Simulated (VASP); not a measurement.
OSZICAR of a VASP run on GaSe (space group P6_3/mmc):

### OSZICAR
```
       N       E                     dE             d eps       ncg     rms          rms(c)
DAV:   1     0.583528799455E+03    0.58353E+03   -0.26218E+04   476   0.170E+03
DAV:   2     0.603073326144E+02   -0.52322E+03   -0.50903E+03   490   0.443E+02
DAV:   3    -0.228039444418E+02   -0.83111E+02   -0.80576E+02   540   0.148E+02
DAV:   4    -0.281773640702E+02   -0.53734E+01   -0.53316E+01   543   0.382E+01
DAV:   5    -0.283595101957E+02   -0.18215E+00   -0.18187E+00   562   0.663E+00    0.772E+00
DAV:   6    -0.279522294551E+02    0.40728E+00   -0.81174E-01   634   0.125E+01    0.477E+00
DAV:   7    -0.279137362552E+02    0.38493E-01   -0.72183E-01   514   0.412E+00    0.779E-01
DAV:   8    -0.279195114733E+02   -0.57752E-02   -0.10440E-01   495   0.316E+00    0.450E-01
DAV:   9    -0.279238768549E+02   -0.43654E-02   -0.17805E-02   514   0.100E+00    0.171E-01
DAV:  10    -0.279240360144E+02   -0.15916E-03   -0.22594E-03   623   0.290E-01    0.818E-02
DAV:  11    -0.279245737137E+02   -0.53770E-03   -0.10682E-03   498   0.125E-01    0.226E-02
DAV:  12    -0.279246514529E+02   -0.77739E-04   -0.12723E-04   535   0.894E-02    0.228E-02
DAV:  13    -0.279246883585E+02   -0.36906E-04   -0.82286E-05   490   0.423E-02    0.106E-02
DAV:  14    -0.279246882909E+02    0.67608E-07   -0.17231E-05   530   0.243E-02    0.358E-03
DAV:  15    -0.279246886608E+02   -0.36987E-06   -0.21027E-06   378   0.852E-03
   1 F= -.27924689E+02 E0= -.27924689E+02  d E =-.379132E-36
```

Q: Which electronic solver shows in the log?

A: It is blocked Davidson (ALGO = Normal, or the opening steps of other solvers). The INCAR had ALGO = Normal.

Q: Can the final energy be trusted as converged?

A: Only as far as the electronic loop goes: the calculation finished and met its thresholds. The log doesn't show whether the energy is converged with the cutoff (300 eV) or the k-mesh (Γ-centred 5×5×1). It stopped with EDIFF = 1E-6, NELM = 100 (revPBE GGA, plane waves, VASP's PBE PAW potentials (set 64)).

The structure comes from a computed database's GaSe entry. The cell was not relaxed at this level.
